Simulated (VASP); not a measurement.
The cell holds one Cu₃Au (L1_2) (111) slab, with vacuum along c, ions free to move until forces fall under 0.03 eV/Å, no reconstruction beyond this cell, dipole correction on.

Input:

```
AuCu3
1.0
    5.34594     0.00000     0.00000
   -2.67297     4.62972     0.00000
    0.00000     0.00000    30.39790
Cu Au
21 7
Direct
  0.50470   0.49530   0.28556
  0.50470   0.00941   0.28556
  0.99059   0.49530   0.28556
  0.83331   0.16669   0.35608
  0.83331   0.66663   0.35608
  0.33337   0.16669   0.35608
  0.16607   0.83393   0.42797
  0.16607   0.33213   0.42797
  0.66787   0.83393   0.42797
  0.50000   0.50000   0.50000
  0.50000   0.00000   0.50000
  0.00000   0.50000   0.50000
  0.83393   0.16607   0.57203
  0.83393   0.66787   0.57203
  0.33213   0.16607   0.57203
  0.16669   0.83331   0.64392
  0.16669   0.33337   0.64392
  0.66663   0.83331   0.64392
  0.49530   0.50470   0.71444
  0.49530   0.99059   0.71444
  0.00941   0.50470   0.71444
  0.00000   0.00000   0.28264
  0.33333   0.66667   0.35667
  0.66667   0.33333   0.42806
  0.00000   0.00000   0.50000
  0.33333   0.66667   0.57194
  0.66667   0.33333   0.64333
  0.00000   0.00000   0.71736
```

The numbers are results of PBE GGA, VASP's PBE PAW potentials (set 64) (plane waves; VASP 6.6.1), not measurements. Run with 400 eV cut-off, 6×6×1 Γ-centred mesh, first-order Methfessel-Paxton smearing of 0.10 eV, potentials Cu Au.

Slab and bulk use different k-meshes, so the surface energy is good to a few per cent at best. Unless said otherwise, spin-orbit coupling is left out, though it shifts the bands of the heavy elements here.

surface energy: 1.09 J/m^2
work function: 4.94 eV
band gap (on the k-mesh): none (metal, semimetal or under 0.01 eV)

The cell is a thin slab with vacuum, built from Cu3Au (L1_2): (111) face.
